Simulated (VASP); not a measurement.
# Be2ZnTe2Se (Imm2) in VASP: single point with PBEsol

Aim: the single point of Be2ZnTe2Se with PBEsol.

Everything below comes from runs of VASP 6.6.1. Logs are shortened: lines on timing, memory, paths and dates and some standing lists are left out, and cuts for length are marked.

## (1) The crystal as given

The structure is orthorhombic, space group Imm2 (No. 44). Conventional cell: a = 3.955 Å, b = 3.974 Å, c = 16.867 Å, α = 90.00°, β = 90.00°, γ = 90.00°. Be (site symmetry mm2) is surrounded by 2 Se at 2.29 Å and 2 Te at 2.43 Å. Be (site symmetry mm2) is surrounded by 4 Te at 2.42 to 2.43 Å. Around Se (site symmetry mm2) lie 2 Be at 2.29 Å and 2 Zn at 2.45 Å. Te (site symmetry mm2) is surrounded by 4 Be at 2.43 Å. Around Te (site symmetry mm2) lie 2 Be at 2.42 Å and 2 Zn at 2.58 Å. Zn (site symmetry mm2) is surrounded by 2 Se at 2.45 Å and 2 Te at 2.58 Å.

The cell was built by a generator and needn't be a form met in nature.

## (2) Single point, PBEsol

The input, INCAR:

```
  PREC = Accurate
  ENCUT = 520
  EDIFF = 1E-7
  ISMEAR = 0
  SIGMA = 0.1
  LREAL = F
  LASPH = T
  NELM = 60
  ALGO = Normal
  ISIF = 2
  LWAVE = F
  LCHARG = F
  GGA = PS
  NBANDS = 26
```

The input, KPOINTS:

```
Automatic mesh
0
Gamma
  6 6 6
```

The input, POSCAR:

```
Be2ZnTe2Se
1.0
    2.8101513261      2.8101513261      0.0000000000
   -2.7968678547      2.7968678547      0.0000000000
    2.8035095904      0.0066417357      8.4334948646
Be Se Te Zn
2 1 2 1
Direct
    0.3375690535      0.6624309465      0.3248618931
    0.6711252270      0.3288747730      0.6577495459
    0.4065392614      0.0934607386      0.1869214771
    0.7544790579      0.7455209421      0.4910418843
    0.0892590396      0.4107409604      0.8214819208
   -0.0089716394      0.0089716394      0.0179432788
```

Potentials or basis: VASP PAW PBE potentials, release 64 (Be, Se, Te, Zn).

Command:

```
$ cat potpaw_PBE.64/Be/POTCAR potpaw_PBE.64/Se/POTCAR potpaw_PBE.64/Te/POTCAR potpaw_PBE.64/Zn/POTCAR > POTCAR
$ mpirun -np 1 vasp_std > vasp.out
```

OUTCAR:

```text
PREC = Accurate
   ENCUT = 520
   EDIFF = 1E-7
   ISMEAR = 0
   LREAL = F
   LASPH = T
   NELM = 60
   ISIF = 2
   GGA = PS

 ion  position               nearest neighbor table
   1  0.338  0.662  0.325-   3 2.29   3 2.29   4 2.43   4 2.43
   2  0.671  0.329  0.658-   5 2.42   5 2.42   4 2.43   4 2.43
   3  0.407  0.093  0.187-   1 2.29   1 2.29   6 2.45   6 2.45
   4  0.754  0.746  0.491-   2 2.43   2 2.43   1 2.43   1 2.43
   5  0.089  0.411  0.821-   2 2.42   2 2.42   6 2.58   6 2.58
   6  0.991  0.009  0.018-   3 2.45   3 2.45   5 2.58   5 2.58

  LATTYP: Found a body centered orthorhombic cell.
 ALAT       =     3.9553684523
 B/A-ratio  =     1.0047494097
 C/A-ratio  =     4.2643283256

  Lattice vectors:

 A1 = (   2.8035095904,   0.0066417357,  -8.4334948646)
 A2 = (  -2.8035095904,  -0.0066417357,  -8.4334948646)
 A3 = (   0.0066417357,   2.8035095904,   8.4334948646)

Analysis of symmetry for initial positions (statically):
=====================================================================
 Subroutine PRICEL returns:
 Original cell was already a primitive cell.

 Routine SETGRP: Setting up the symmetry group for a
 body centered orthorhombic supercell.

 Subroutine GETGRP returns: Found  4 space group operations
 (whereof  4 operations were pure point group operations)
 out of a pool of  8 trial point group operations.

The static configuration has the point symmetry C_2v.

Analysis of symmetry for dynamics (positions and initial velocities):
=====================================================================
 Subroutine PRICEL returns:
 Original cell was already a primitive cell.

 Routine SETGRP: Setting up the symmetry group for a
 body centered orthorhombic supercell.

 Subroutine GETGRP returns: Found  4 space group operations
 (whereof  4 operations were pure point group operations)
 out of a pool of  8 trial point group operations.

The dynamic configuration has the point symmetry C_2v.

 Subroutine INISYM returns: Found  4 space group operations
 (whereof  4 operations are pure point group operations),
 and found     1 'primitive' translations

----------------------------------------------------------------------------------------

                                     Primitive cell

  volume of cell :     132.5682

  direct lattice vectors                    reciprocal lattice vectors
     2.810151326  2.810151326  0.000000000     0.177926361  0.177926361 -0.059287402
    -2.796867855  2.796867855  0.000000000    -0.178771406  0.178771406  0.059287402
     2.803509590  0.006641736  8.433494865     0.000000000  0.000000000  0.118574804

  length of vectors
     3.974154118  3.955368452  8.887268746     0.258516104  0.259679471  0.118574804

  position of ions in fractional coordinates (direct lattice)
     0.337569053  0.662430947  0.324861893
     0.671125227  0.328874773  0.657749546
     0.406539261  0.093460739  0.186921477
     0.754479058  0.745520942  0.491041884
     0.089259040  0.410740960  0.821481921
     0.991028361  0.008971639  0.017943279

  ion indices of the primitive-cell ions
   primitive index   ion index
                 1           1
                 2           2
                 3           3
                 4           4
                 5           5
                 6           6

----------------------------------------------------------------------------------------

 KPOINTS: Automatic mesh

Automatic generation of k-mesh.
 Grid dimensions read from file:
 generate k-points for:    6    6    6

 Generating k-lattice:

  Cartesian coordinates                     Fractional coordinates (reciprocal lattice)
     0.029654394  0.029654394 -0.009881234     0.166666667  0.000000000  0.000000000
    -0.029795234  0.029795234  0.009881234     0.000000000  0.166666667  0.000000000
     0.000000000  0.000000000  0.019762467     0.000000000  0.000000000  0.166666667

  Length of vectors
     0.043086017  0.043279912  0.019762467

  Shift w.r.t. Gamma in fractional coordinates (k-lattice)
     0.000000000  0.000000000  0.000000000

 Subroutine IBZKPT returns following result:
 ===========================================

 Found     46 irreducible k-points:

 Following reciprocal coordinates:
            Coordinates               Weight
  0.000000  0.000000  0.000000      1.000000
  0.166667  0.000000 -0.000000      4.000000
  0.333333  0.000000  0.000000      4.000000
  0.500000  0.000000  0.000000      2.000000
  0.000000  0.166667  0.000000      4.000000
  0.166667  0.166667  0.000000      4.000000
[... 16 lines left out ...]
  0.500000  0.000000  0.166667      4.000000
 -0.333333  0.000000  0.166667      4.000000
 [... further k-points ...]
   k-points           NKPTS =     46   k-points in BZ     NKDIM =     46   number of bands    NBANDS=     26
   number of dos      NEDOS =    301   number of ions     NIONS =      6
   total plane-waves  NPLWV =  63000
   dimension x,y,z NGX =    30 NGY =   30 NGZ =   70
   dimension x,y,z NGXF=    60 NGYF=   60 NGZF=  140
   ions per type =               2   1   2   1
   NGX,Y,Z   is equivalent  to a cutoff of  12.55, 12.61, 13.09 a.u.
   NGXF,Y,Z  is equivalent  to a cutoff of  25.10, 25.22, 26.19 a.u.
 SYSTEM =  unknown system
   PREC   = accura    normal or accurate (medium, high low for compatibility)
   ISTART =      0    job   : 0-new  1-cont  2-samecut
   ICHARG =      2    charge: 1-file 2-atom 10-const
   ISPIN  =      1    spin polarized calculation?
   LNONCOLLINEAR =      F non collinear calculations
   LSORBIT =      F    spin-orbit coupling
   LASPH  =      T    aspherical Exc in radial PAW
   ENCUT  =  520.0 eV  38.22 Ry    6.18 a.u.   7.39  7.35 16.52*2*pi/ulx,y,z
   NELM   =     60;   NELMIN=  2; NELMDL= -5     # of ELM steps
   EDIFF  = 0.1E-06   stopping-criterion for ELM
   LREAL  =      F    real-space projection
   EDIFFG = 0.1E-05   stopping-criterion for IOM
   NSW    =      0    number of steps for IOM
   IBRION =     -1    ionic relax: 0-MD 1-quasi-New 2-CG
   NFREE  =      0    steps in history (QN), initial steepest desc. (CG)
   ISIF   =      2    stress and relaxation
   ISYM   =      2    0-nonsym 1-usesym 2-fastsym
   POTIM  = 0.5000    time-step for ionic-motion
   TEBEG  =    0.0;   TEEND  =   0.0 temperature during run
   PSTRESS=    0.0 pullay stress
   NELECT =      34.0000    total number of electrons
   NUPDOWN=      -1.0000    fix difference up-down
   EMIN   =  10.00;   EMAX   =-10.00  energy-range for DOS
   EFERMI =   0.00;   METHOD = LEGACY
   ISMEAR =     0;   SIGMA  =   0.10  broadening in eV -4-tet -1-fermi 0-gaus
   EFERMI_NEDOS =   21; number of points for ismear=-14 and -15
   IALGO  =     38    algorithm
   IMIX   =      4    mixing-type and parameters
     AMIX     =   0.40;   BMIX     =  1.00
     AMIX_MAG =   1.60;   BMIX_MAG =  1.00
  volume/ion in A,a.u.               =      22.09       149.10
  Fermi-wavevector in a.u.,A,eV,Ry     =   1.040131  1.965563 14.719770  1.081873
  Thomas-Fermi vector in A             =   2.174693
   LORBIT       =      0    0 simple, 1 ext, 2 COOP (PROOUT), +10 PAW based schemes
   GGA     = PS    functional components
   LHFCALC =     F    Hartree Fock is set to
   AEXX    =    0.0000 exact exchange contribution
   IVDW    =     0    specifies the selected vdW correction
   LEPSILON=     F    determine dielectric tensor
   LRPA    =     F    only Hartree local field effects (RPA)
 non-spin polarized calculation
 Gauss-broadening in eV      SIGMA  =   0.10
  energy-cutoff  :      520.00
  volume of cell :      132.57
 maximum number of plane-waves:      3659
 NGX is ok and might be reduce to    30
   NGX = 15   NGY = 15   NGZ = 33

 number of electron      34.0000023 magnetization

 Free energy of the ion-electron system (eV)
  ---------------------------------------------------
  ext. energy  EPLUGINS =         0.00000000
  ---------------------------------------------------
  free energy    TOTEN  =       -23.18699469 eV

  energy without entropy =      -23.18699469  energy(sigma->0) =      -23.18699469

 E-fermi :   4.7380     XC(G=0):  -9.3864

 val. band max:        4.2786692273   @ k =   0.0000   0.0000   0.0000
 cond. band min:       6.0201801280   @ k =   0.0000   0.0000   0.5000
 fundamental gap:      1.7415109006
 Fermi energy:         4.7379525966

 k-point     1 :       0.0000    0.0000    0.0000
  band No.  band energies     occupation
      1      -9.3791      2.00000
      2      -7.6970      2.00000
      3      -6.9814      2.00000
      4      -2.8564      2.00000
      5      -2.8234      2.00000
      6      -2.7881      2.00000
[... 18 lines left out ...]
     25       8.5240      0.00000
     26      11.8451      0.00000

 k-point     2 :       0.1667    0.0000   -0.0000
  band No.  band energies     occupation
      1      -9.2750      2.00000
      2      -7.5934      2.00000
      3      -6.8868      2.00000
      4      -2.8532      2.00000
      5      -2.7826      2.00000
      6      -2.7661      2.00000
[... 18 lines left out ...]
     25       9.2930      0.00000
     26      10.5130      0.00000

 k-point     3 :       0.3333    0.0000    0.0000
  band No.  band energies     occupation
      1      -9.0483      2.00000
      2      -7.2978      2.00000
      3      -6.7690      2.00000
      4      -2.8218      2.00000
      5      -2.7711      2.00000
      6      -2.6634      2.00000
[... 18 lines left out ...]
     25       9.9781      0.00000
     26      10.7123      0.00000

 k-point     4 :       0.5000    0.0000    0.0000
  band No.  band energies     occupation
      1      -8.9239      2.00000
      2      -6.9656      2.00000
      3      -6.8916      2.00000
      4      -2.7972      2.00000
      5      -2.7650      2.00000
      6      -2.6427      2.00000
[... 18 lines left out ...]
     25       9.8438      0.00000
     26      10.2363      0.00000

 k-point     5 :       0.0000    0.1667    0.0000
  band No.  band energies     occupation
      1      -9.2808      2.00000
      2      -7.5870      2.00000
      3      -6.8827      2.00000
      4      -2.8506      2.00000
      5      -2.8104      2.00000
      6      -2.7620      2.00000
[... 18 lines left out ...]
     25       9.6494      0.00000
     26      10.6126      0.00000

 k-point     6 :       0.1667    0.1667    0.0000
  band No.  band energies     occupation
      1      -9.1855      2.00000
      2      -7.4562      2.00000
      3      -6.8109      2.00000
      4      -2.8445      2.00000
      5      -2.7880      2.00000
      6      -2.7265      2.00000
[... 427 lines left out ...]
 k-point    21 :       0.0000    0.0000    0.1667
  band No.  band energies     occupation
      1      -9.3721      2.00000
      2      -7.7518      2.00000
      3      -6.9219      2.00000
      4      -2.8562      2.00000
      5      -2.8099      2.00000
      6      -2.7879      2.00000
[... 18 lines left out ...]
     25       8.5602      0.00000
     26      11.3709      0.00000

 k-point    22 :       0.3333    0.0000    0.1667
  band No.  band energies     occupation
      1      -9.0502      2.00000
      2      -7.2877      2.00000
      3      -6.7742      2.00000
      4      -2.8146      2.00000
      5      -2.7711      2.00000
      6      -2.6613      2.00000
[... 18 lines left out ...]
     25      10.0678      0.00000
     26      10.4488      0.00000

 k-point    23 :       0.5000    0.0000    0.1667
  band No.  band energies     occupation
      1      -8.9239      2.00000
      2      -6.9655      2.00000
      3      -6.8917      2.00000
      4      -2.7965      2.00000
      5      -2.7650      2.00000
      6      -2.6427      2.00000
[... 18 lines left out ...]
     25      10.1931      0.00000
     26      10.3279      0.00000

 k-point    24 :      -0.3333    0.0000    0.1667
  band No.  band energies     occupation
      1      -9.0443      2.00000
      2      -7.3176      2.00000
      3      -6.7591      2.00000
      4      -2.8342      2.00000
      5      -2.7709      2.00000
      6      -2.6679      2.00000
[... 18 lines left out ...]
     25      10.4609      0.00000
     26      11.2249      0.00000

 [... further k-points ...]
[... 5 lines left out ...]
  --------------------------------------------------------------------------------------
  -------------------------------------------------------------------------------------
  Total        0.1914537      0.1914537      0.2084386     -0.0088795     -0.0000000     -0.0000000
  in kB        2.3138498      2.3138498      2.5191238     -0.1073149     -0.0000000     -0.0000000
  external PRESSURE =       2.3822745 kB  Pullay stress =       0.0000000 kB

 VOLUME and BASIS-vectors are now :
 -----------------------------------------------------------------------------
  energy-cutoff  :      520.00
  volume of cell :      132.57
      direct lattice vectors                 reciprocal lattice vectors
     2.810151326  2.810151326  0.000000000     0.177926361  0.177926361 -0.059287402
    -2.796867855  2.796867855  0.000000000    -0.178771406  0.178771406  0.059287402
     2.803509590  0.006641736  8.433494865     0.000000000  0.000000000  0.118574804

 POSITION                                       TOTAL-FORCE (eV/Angst)
 -----------------------------------------------------------------------------------
      0.00664      2.80351      2.73972         0.000000     -0.000000      0.004534
      2.81015      2.81015      5.54713        -0.000000     -0.000000      0.013607
      1.40508      1.40508      1.57640         0.000000     -0.000000      0.011538
      1.41172      4.20859      4.14120         0.000000      0.000000      0.004332
      1.40508      1.40508      6.92796         0.000000      0.000000     -0.021408
      2.81015      2.81015      0.15132        -0.000000      0.000000     -0.012603
 -----------------------------------------------------------------------------------
    total drift:                                0.000007     -0.000002     -0.000167

  FREE ENERGIE OF THE ION-ELECTRON SYSTEM (eV)
  ---------------------------------------------------
  free  energy   TOTEN  =       -23.1869946928 eV

  energy  without entropy=      -23.1869946928  energy(sigma->0) =      -23.18699469
```

Wall time 88 s (1 thread of AMD EPYC 9R45 (Zen 5), shared host); peak memory 0.32 GiB.

Results:

```
Free energy            : -23.1870 eV
Pressure               : 0.2 GPa
Largest force          : 0.021 eV/Å
Band gap on the k mesh : 1.74 eV, indirect (least direct gap 1.86 eV)
```

Forces on the atoms (eV/Å):
```
Be   0.000  0.000  0.005
Be   0.000  0.000  0.014
Se   0.000  0.000  0.012
Te   0.000  0.000  0.004
Te   0.000  0.000 -0.021
Zn   0.000  0.000 -0.013
```

Levels at points of the mesh, in eV from the valence-band top:
```tsv
k point	band 14	band 15	band 16	band 17	band 18	band 19	band 20	band 21
(0.00, 0.00, 0.00)	-2.00	-0.40	-0.25	0.00	1.86	2.09	2.69	3.23
(0.50, 0.00, 0.00)	-2.54	-1.34	-1.27	-0.39	2.42	3.24	3.83	4.34
(0.00, 0.50, 0.00)	-1.68	-1.34	-1.33	-1.26	2.18	3.51	3.63	4.67
(0.50, 0.50, 0.00)	-3.41	-3.23	-2.80	-2.72	1.85	2.33	3.51	3.67
(0.00, 0.00, 0.50)	-1.60	-1.45	-0.94	-0.48	1.74	2.53	2.80	3.49
```

Caveat: the PAW data sets were made with another functional, which shifts forces and pressure a little; spin-orbit coupling is left out, which moves the levels of the heavy elements. PBEsol gaps usually lie below the measured ones, often by a third to a half.
